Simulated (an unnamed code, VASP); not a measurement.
## CdO in two plane-wave programs

One calculation is typed for both programs; each brings its own data sets. How far apart do they land? The cell is taken from a series of runs on this material, whose earlier steps may have relaxed, scaled, displaced or heated it; both programs get it as it stands.

Calculated with the unnamed code; plane waves, with VASP 6.6.1 beside it; LDA.

## (1) Starting point

The cell holds 2 atoms: 1 Cd and 1 O. Its edges and angles: a = 3.609 Å, b = 3.609 Å, c = 23.800 Å, α = 90.0°, β = 90.0°, γ = 120.0°. Vacuum lies along c.

## (2) the unnamed code: zone-centre phonons, LDA, pair 1

The unnamed code runs on its PAW soft_1 files.

Second derivatives magnify differences that forces hide, and they need a tight electronic threshold.

The input, input.yaml:

```yaml
crystal:
  lattice:
    - [3.6087991878, 0.0, 0.0]
    - [-1.8043995939, 3.1253117738, 0.0]
    - [0.0, 0.0, 23.8]
  atoms:
    - { symbol: Cd, position: [0.3333333333, 0.6666666667, 0.4201680672] }
    - { symbol: O, position: [0.6666666667, 0.3333333333, 0.4201680672] }
  periodic: [true, true, false]
kpoints:
  mp_grid: { grid: [9, 9, 1] }
hamiltonian:
  xc: lda
  pseudopotentials: { kind: paw, paw: { folder: soft_1 }, xc_functional: pbe }
scf:
  occupations: { method: fixed }
output:
  eigenvalues: true
phonons:
  method: dfpt
```

On the command line:

```sh
$ dft run input.yaml --threads 4 --pin off --max-ram 16384MiB --backend cpu --events-out ev --progress --plain --runs-dir out
```

Numbers of over 12 decimals in the logs are rounded to 6 here.

What it wrote:

```text
Warning: crystal.symmetry: narrowed to the stabiliser of the run's FFT grids — unitary ops 12 → 6. A phonons.method: dfpt run fills in the rows of the dynamical matrix that it does not solve by its symmetry operations, which is exact only for operations that map its FFT grids onto themselves: filled in by any other, the frequencies could depend on the order in which like atoms are typed, or, by more than the grids' own error, on where the crystal sits among the grids' points. Excluded: 6 operations. The run can therefore solve more perturbations, solve them on more k-points, or both, and cost more. [rest of the remark cut]
Engine: dft, aarch64-unknown-linux-gnu
Pseudopotentials: kind: paw
Pseudopotential: Cd, paw, valence charge 20, recommended cutoff 420 eV (normal), soft_1/Cd.paw
Pseudopotential: O, paw, valence charge 6, recommended cutoff 420 eV (normal), soft_1/O.paw
Functional definition: SPW92
  exchange = slater_x
  correlation = pw_c
Crystal: 2 atoms, lattice volume = 268.431 Å³
Basis set: ecut = 420 eV, 5167 PW (Γ), exchange–correlation on 50×50×320 points (8 copies of the dense FFT grid, shifted against one another)
Bands: 17, of which v1, the nominal top of the filled ones, is band 13 counted from 1 (12 counted from 0)
Symmetry: 12 space group operations
k-points: 25 of 81 (irreducible under 2 space group operations, time reversal used)
Non-local potential: Cd, projectors of the file, l = 0: 3, l = 1: 2, l = 2: 2, l = 3: 1
Non-local potential: O, projectors of the file, l = 0: 2, l = 1: 2, l = 2: 1
PAW form: soft (Blöchl's): semilocal exchange-correlation on the pseudo side does not see the compensation charge
PAW frozen core: Cd, regenerated for the run's functional, and the local potential with it (the file was generated under x = pbe(κ = 0.804, μ = 0.219515), c = pbe(β = 0.066725))
PAW frozen core: O, regenerated for the run's functional, and the local potential with it (the file was generated under x = pbe(κ = 0.804, μ = 0.219515), c = pbe(β = 0.066725))
PAW one-centre angular grid: Cd, 590 points (default); XC on 64 Gauss nodes
PAW one-centre angular grid: O, 110 points (default); XC on 64 Gauss nodes
Initial density: superposition of atomic densities (neutral atoms: chi_scale 0, normalization atom)
Initial wavefunctions: pseudopotential atomic-orbital guess
Functional: x = slater, c = lda
SCF iter   1: F=—  HF=-8674.097605 eV  |F-HF|=—  |Δ(HF+E_count)|=         —  Δρ=5.01e-2  dr2=8.45e0  ethr=3.10e-3  ⟨swp⟩=6.0  Hψ=2125  notcnv=0  defer=45
preconditioner: auto → none  [insulator: Δε(μ)=2.542 eV  Ē_g=12.932 eV  n_scr=14 (ndim 8)  ℏωp=9.6 eV  f_vac=0.816  ε∞_Penn≈1.6]
SCF iter   2: F=—  HF=-8673.637485 eV  |F-HF|=—  |Δ(HF+E_count)|=   4.60e-1  Δρ=6.29e-2  dr2=8.77e0  ethr=3.10e-3  ⟨swp⟩=4.7  Hψ=1189  notcnv=0  defer=51
SCF iter   3: F=—  HF=-8671.918855 eV  |F-HF|=—  |Δ(HF+E_count)|=    1.72e0  Δρ=7.78e-3  dr2=2.09e-1  ethr=3.10e-3  ⟨swp⟩=4.0  Hψ=1112  notcnv=0  defer=49
SCF iter   4: F=—  HF=-8671.974178 eV  |F-HF|=—  |Δ(HF+E_count)|=   5.53e-2  Δρ=1.13e-2  dr2=5.58e-1  ethr=8.02e-4  ⟨swp⟩=3.8  Hψ=1208  notcnv=0  defer=50  recentre
SCF iter   5: F=—  HF=-8671.849075 eV  |F-HF|=—  |Δ(HF+E_count)|=   1.25e-1  Δρ=2.77e-3  dr2=1.41e-2  ethr=8.02e-4  ⟨swp⟩=2.7  Hψ=876  notcnv=0  defer=50
SCF iter   6: F=—  HF=-8671.844451 eV  |F-HF|=—  |Δ(HF+E_count)|=   4.62e-3  Δρ=1.15e-3  dr2=3.18e-3  ethr=5.41e-5  ⟨swp⟩=3.4  Hψ=843  notcnv=0  defer=50
SCF iter   7: F=—  HF=-8671.843953 eV  |F-HF|=—  |Δ(HF+E_count)|=   4.98e-4  Δρ=4.77e-4  dr2=7.17e-4  ethr=1.22e-5  ⟨swp⟩=3.2  Hψ=718  notcnv=0  defer=50
SCF iter   8: F=—  HF=-8671.843819 eV  |F-HF|=—  |Δ(HF+E_count)|=   1.35e-4  Δρ=9.80e-5  dr2=3.57e-5  ethr=2.76e-6  ⟨swp⟩=2.0  Hψ=578  notcnv=0  defer=50
SCF iter   9: F=—  HF=-8671.843814 eV  |F-HF|=—  |Δ(HF+E_count)|=   5.08e-6  Δρ=8.43e-6  dr2=2.12e-7  ethr=1.37e-7  ⟨swp⟩=2.5  Hψ=707  notcnv=0  defer=49
SCF iter  10: F=—  HF=-8671.843826 eV  |F-HF|=—  |Δ(HF+E_count)|=   1.26e-5  Δρ=4.07e-6  dr2=2.88e-8  ethr=8.17e-10  ⟨swp⟩=3.0  Hψ=866  notcnv=0  defer=48
SCF iter  11: F=—  HF=-8671.843826 eV  |F-HF|=—  |Δ(HF+E_count)|=   8.35e-9  Δρ=1.08e-6  dr2=2.10e-9  ethr=1.11e-10  ⟨swp⟩=2.8  Hψ=804  notcnv=0  defer=48
SCF iter  12: F=-8671.843826 eV  HF=-8671.843826 eV  |F-HF|=0.00e0  |Δ(HF+E_count)|=  7.40e-10  Δρ=1.86e-7  dr2=6.76e-11  ethr=1.00e-12  ⟨swp⟩=16.7  Hψ=4269  notcnv=0
SCF 1 converged in 12 iterations: F = -8671.843826 eV  dr2 = 6.76e-11
  greatest PAW one-centre occupation: 1.001 electrons in one spin orbital (limit 2), on the Cd atom at site 0 (counted from 0), in its partial waves of l = 0
DFPT response loops at Γ: preconditioner auto → none (the input reference at scf.mixing.eps_inf says where Resta's filter doesn't serve); β = 0.50; Broyden in place of MSR1
SCF converged after 12 iterations
Free energy (F): -8671.843826 eV
Harris-Foulkes:  -8671.843826 eV  (|F-HF|=0.00e0)
Internal energy: -8671.843826 eV  (E = F + TS)
E sigma→0 (E₀):  -8671.843826 eV
Fermi energy:    -5.337014 eV
--- Per-component energies (eV) ---
  E_band       = -819.349608
  E_kinetic    = 606.313771
  E_local      = -32982.766869  (includes V_loc(G=0)·N_el)
  E_nonlocal   = 183.037047
  E_hartree    = 16130.640855
  E_xc         = -224.241762
  E_vxc        = -284.250715  (∫ρ·V_xc dr)
  E_paw        = -4114.975450  (= ΣΔE_a)
  E_vpaw       = -602.965653  (= ΣTr[D̂ρ^β])
  E_aug_tail   = 0.001134  (compensation charges beyond the density's cutoff)
  E_ewald      = 11729.283956
  E_core_change = 0.863491  (= ΣΔE_core)
  E_smearing   = -0.000000  (= −TS)
  E_closure    = -0.000000  (closes the sum)
  Σ components = -8671.843826   (vs F -8671.843826, Δ=0.00e0)
--- Band table (eV; the first three rows and the last of 25) ---
  k-point 0: bands = [... 9 lower, -11.7125, -7.3654, -5.3370, -5.3370, -4.6223, -1.1533 (-1.1534°), -0.0484, 0.4045]
  k-point 1: bands = [... 9 lower, -11.6870, -7.2204, -6.0459, -5.5366, -3.9394, -1.0536 (-1.0537°), 0.1509, 0.5795]
  k-point 2: bands = [... 9 lower, -11.6261, -7.1076, -6.8561, -6.0423, -2.9161, -0.7647 (-0.7647°), 0.7410, 1.1083]
  k-point 24: bands = [... 9 lower, -11.4617, -8.3787, -7.3920, -6.2622, -1.0133, -0.0209, 2.2142, 2.5180]
  ° read free of the cell's end (the report's vacuum.weakly_bound_levels)
--- Phonons (Γ-DFPT): 4 representative perturbations + reference, on 25 of 81 k-points (Σ response iterations 17) ---
  ASR residual: 4.497e-4 → 0.000e0 eV/Å²; symmetrization residual: 5.903e-6 eV/Å²
  The last average, over the group as it would stand without the narrowing to the FFT grids, took up to 5.329e-15 eV/Å² of the zone centre's force constants
  ASR residual per site (eV/Å²): 6.17e-5 4.50e-4
  Γ frequencies (cm⁻¹): 0.00 0.00 0.00 197.68 426.23 426.23
  non-analytic LO–TO correction: not included (Born effective charges unavailable; polar crystals: no LO–TO splitting at Γ)
```

The job ended after 17 s (4 threads of Arm Neoverse V1, shared host; peak memory 0.71 GiB).

The column dr2 measures how far the density is from self-consistency, as an energy; F and HF (Harris–Foulkes) agree once it is small.

(Part 1 of 3 ends here.)

[Lines on the potential files, build, host, timing and source positions are cut from VASP's logs without a mark.]

[Logs are printed without paths, hosts, clocks, repeated set-up lines and the standing remarks that a program may print on its own settings, such as how far it seeks lower states.]

[Hosts, paths, dates, database ids (printed as entryN), source tags and the programs' standing remarks are cut or masked in the printed files.]

[VASP runs that did not converge can be left out without a line of their own.]
